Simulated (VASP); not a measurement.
NbSiN3:

```
Nb Si N
1.0
     2.72940   -4.99600    0.00000
     2.72940    4.99600    0.00000
    -0.57794    0.00000    5.15951
Nb Si N
2 2 6
Direct
  0.35782 0.01055 0.31271
  0.01055 0.35782 0.31271
  0.97962 0.66537 0.77681
  0.66537 0.97962 0.77681
  0.84099 0.84099 0.69149
  0.80924 0.30644 0.63463
  0.30644 0.80924 0.63463
  0.29923 0.29923 0.27387
  0.66919 0.06111 0.11289
  0.06111 0.66919 0.11289
```

The cell was built by a generator and needn't be a form met in nature.

- Program: VASP 6.6.1
- Task: relaxation of cell and atoms
- Functional: PBE
- Potentials or basis: VASP PAW PBE potentials, release 64 (Nb_sv, Si, N)
- Cutoff: 520 eV
- k mesh: 6 × 6 × 6
- Occupations: gaussian, width 0.03 eV
- Spin: no spin polarisation

At the start: pressure 1.6 GPa; volume 14.07 Å³/atom.

**Question.** Where does the relaxation end?

**Answer.** Over 63 steps the energy falls by 29.3 meV/atom and the volume is 13.83 Å³/atom (-1.7 %); space group Cm (No. 8, to 0.05 Å).

The path:
| step | energy change (eV) | largest force (eV/Å) | pressure (GPa) | volume (Å³) |
| --- | --- | --- | --- | --- |
| 1 | 0.0000 | 0.9476 | 1.63 | 140.71 |
| 3 | -0.0436 | 0.3517 | -0.80 | 141.98 |
| 5 | -0.0792 | 0.4366 | 0.51 | 141.02 |
| 7 | -0.1157 | 0.6092 | 0.42 | 140.79 |
| 9 | -0.1782 | 0.3739 | -0.11 | 141.25 |
| 11 | -0.1880 | 0.3915 | -0.28 | 141.46 |
| 13 | -0.2434 | 0.5319 | 0.44 | 141.08 |
| 15 | -0.2565 | 0.2768 | -0.07 | 141.35 |
| 17 | -0.2641 | 0.2118 | 0.10 | 141.40 |
| 19 | -0.2700 | 0.2081 | -0.41 | 141.63 |
| 21 | -0.2758 | 0.1578 | 0.25 | 141.07 |
| 23 | -0.2807 | 0.1505 | -0.23 | 141.29 |
| 25 | -0.2827 | 0.1396 | -0.03 | 141.10 |
| 27 | -0.2845 | 0.0638 | -0.05 | 140.88 |
| 29 | -0.2852 | 0.0809 | 0.09 | 140.73 |
| 31 | -0.2860 | 0.0406 | -0.13 | 140.72 |
| 33 | -0.2865 | 0.0727 | 0.10 | 140.49 |
| 35 | -0.2874 | 0.0658 | 0.07 | 140.31 |
| 37 | -0.2879 | 0.0424 | -0.06 | 140.28 |
| 39 | -0.2885 | 0.0552 | -0.05 | 140.09 |
| 41 | -0.2890 | 0.0572 | 0.17 | 139.81 |
| 43 | -0.2899 | 0.0517 | -0.02 | 139.73 |
| 45 | -0.2901 | 0.0735 | -0.15 | 139.68 |
| 47 | -0.2911 | 0.0565 | -0.10 | 139.34 |
| 49 | -0.2912 | 0.0857 | -0.08 | 139.20 |
| 51 | -0.2922 | 0.0610 | 0.04 | 138.64 |
| 53 | -0.2927 | 0.0394 | 0.04 | 138.42 |
| 55 | -0.2928 | 0.0209 | -0.07 | 138.42 |
| 57 | -0.2929 | 0.0239 | 0.03 | 138.33 |
| 59 | -0.2929 | 0.0170 | 0.00 | 138.32 |
| 61 | -0.2930 | 0.0121 | 0.00 | 138.30 |
| 63 | -0.2930 | 0.0083 | 0.01 | 138.28 |

Final structure:
```yaml
crystal:
  lattice:
    - [2.66822, -5.03574, -0.08111]
    - [2.66822, 5.03574, -0.08111]
    - [-0.72297, 0.00000, 5.16753]
  atoms:
    - { symbol: Nb, position: [0.38778, 0.04356, 0.32612] }
    - { symbol: Nb, position: [0.04356, 0.38778, 0.32612] }
    - { symbol: Si, position: [0.97068, 0.65584, 0.77990] }
    - { symbol: Si, position: [0.65584, 0.97068, 0.77990] }
    - { symbol: N, position: [0.85367, 0.85367, 0.70639] }
    - { symbol: N, position: [0.75688, 0.28350, 0.62780] }
    - { symbol: N, position: [0.28350, 0.75688, 0.62780] }
    - { symbol: N, position: [0.30473, 0.30473, 0.24999] }
    - { symbol: N, position: [0.66574, 0.07718, 0.10771] }
    - { symbol: N, position: [0.07718, 0.66574, 0.10771] }
```

The PBE cell relaxation behind this (10 atoms in its input) took 28 min (wall time) on 4 MPI ranks of Intel Xeon 6975P-C (Granite Rapids). Command: `mpirun -np 4 vasp_std > vasp.out`. The host was shared with other jobs, which can slow a run.
